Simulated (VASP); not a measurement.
Level of theory: PBE GGA, VASP's PBE PAW potentials (set 64) (plane waves; VASP 6.6.1).

The input files of a VASP run:

POSCAR:
```
Be2C
1.0
  0.0000000000   2.1478482769   2.1478482769
  2.1478482769   0.0000000000   2.1478482769
  2.1478482769   2.1478482769   0.0000000000
Be C
2 1
Cartesian
  1.0739241385   1.0739241385   1.0739241385
  3.2217724154   3.2217724154   3.2217724154
  0.0000000000   0.0000000000   0.0000000000
```

**KPOINTS**
```
Automatic mesh
0
Gamma
9 9 9
0 0 0
```

INCAR:
```
SYSTEM = Be2C
LWAVE = F
ISIF = 3
EDIFF = 1E-6   # SCF stop (eV)
GGA = PE   # PBE
PSTRESS = 100   # kbar
IBRION = 2   # conjugate gradients
NSW = 40   # most ionic steps
SIGMA = 0.05   # width (eV)
ALGO = Normal   # blocked Davidson
PREC = Accurate
ENCUT = 620   # plane-wave cut-off (eV)
ISMEAR = 0
NELM = 100
LREAL = F
EDIFFG = -0.02
LASPH = T   # aspherical one-centre terms
LCHARG = F
```

POTCAR, in this order: Be C (PBE.64 set). Program: vasp_std.

**Question.** What will the output report for the number of irreducible k-points (NKPTS), largest plane-wave count, number of space-group operations, FFT grid (NGX, NGY, NGZ)?

**Answer.** 
```yaml
number of irreducible k-points (NKPTS): 35
largest_plane_wave_count: 725
number_of_space_group_operations: 48
FFT grid (NGX, NGY, NGZ): 28 × 28 × 28
```

The compound is Be2C in the antifluorite structure. This run relaxes it under an external pressure of 10 GPa. Symmetry was kept, so distortions that lower it aren't found.
